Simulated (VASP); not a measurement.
Li2S (antifluorite), at 1.04 of the tabulated volume:

```
CELL_PARAMETERS angstrom
      0.00000     2.89764     2.89764
      2.89764     0.00000     2.89764
      2.89764     2.89764     0.00000
ATOMIC_POSITIONS crystal
  Li 0.25000 0.25000 0.25000
  Li 0.75000 0.75000 0.75000
  S  0.00000 0.00000 0.00000
```

The lowest empty band near X, direction across the valley's axis, from PBE with spin-orbit coupling in VASP (PAW); its two spin partners are averaged. The gap over the points computed is 3.39 eV, and the next band on that side lies 3.54 eV away at the edge.

Settings: 520 eV cut-off, 7×7×7 Γ-centred mesh, Gaussian smearing of 0.050 eV, potentials Li_sv S.

```
distance from the edge in k (1/Å)  distance in energy (meV)
---------------------------------  ------------------------
0.018                                                   3.5
0.025                                                   6.8
0.035                                                  13.4
0.050                                                  27.3
0.070                                                  53.3
```

Q: Fit E(1 + αE) = ħ²k²/2m* (ħ²/2m0 = 3.810 eV Å²) and predict the row at 0.095 1/Å.

A: The rows don't resolve α, so a parabola serves: the electron mass is m* = 0.350 m0, and so 98.3 meV. The run gave 97.6 meV, -0.7 meV from the fit.

Left out are points under 3 meV from the edge, since the levels carry 0.1 meV, and points farther than half the way to the next band.

The compound is Li2S in the antifluorite structure. The cell was not relaxed at this level.
